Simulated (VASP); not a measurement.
Here is the system:

```xyz
12
Lattice="3.0954 0.0000 0.0000 0.0000 3.0954 0.0000 0.0000 0.0000 28.0899" Properties=species:S:1:pos:R:3 pbc="T T T"
N      0.0000     1.5477     8.3545
N      3.0954     1.5477    12.8453
N      1.5477     3.0954    10.7880
N      3.0954     1.5477    17.3019
N      1.5477     0.0000    15.2446
N      1.5477     0.0000    19.7355
Nb     1.5477     0.0000     8.6931
Nb     0.0000     1.5477    10.6580
Nb     1.5477     0.0000    13.0584
Nb     0.0000     1.5477    15.0315
Nb     1.5477     3.0954    17.4320
Nb     0.0000     1.5477    19.3968
```

Level of theory: PBEsol GGA, VASP's PBE PAW potentials (set 64) (plane waves; VASP). Run with PREC = Normal, 450 eV cut-off, 9×9×1 Γ-centred mesh, first-order Methfessel-Paxton smearing of 0.10 eV, potentials N Nb_sv.

Problem. What does the run give for the energy per atom (σ→0), band gap (on the k-mesh) with the smallest direct gap where there is one?

Solution. 
- band gap (on the k-mesh): none (metal, semimetal or under 0.01 eV)
- energy per atom (σ→0): -10.844 eV/atom

Only differences to runs with the same potentials and settings are physical.

The cell is a thin slab with vacuum, built from NbN (rock salt, the cubic δ form, which competes with hexagonal ones): (100) face.
